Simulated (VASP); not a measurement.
Given:

```xyz
2
Lattice="0.0000 2.6275 2.6275 2.6275 0.0000 2.6275 2.6275 2.6275 0.0000" Properties=species:S:1:pos:R:3 pbc="T T T"
Bi     0.0000     0.0000     0.0000
B      2.6275     2.6275     2.6275
```

Computed with r2SCAN meta-GGA, VASP's PBE PAW potentials (set 64) (plane waves; VASP). Settings: 520 eV cut-off, 13×13×13 Γ-centred mesh, tetrahedra with Blöchl corrections, potentials Bi_d B.

Problem. The job: BiB (relaxed from the rocksalt structure, space group Fm-3m), 2 atoms, r2SCAN, static run with bands also computed along six high-symmetry lines of 10 k-points each, 520 eV, 13×13×13 Γ-centred mesh. Roughly how much core time does it take on a busy server core?

Solution. About 8 core-minutes (one run on a shared machine, a rough figure). It had 84 irreducible k-points, 13 bands, up to 990 plane waves and 20 electronic steps.

The structure was generated: BiB was put into the rocksalt type (Fm-3m), which need not be its known phase. It was relaxed first.
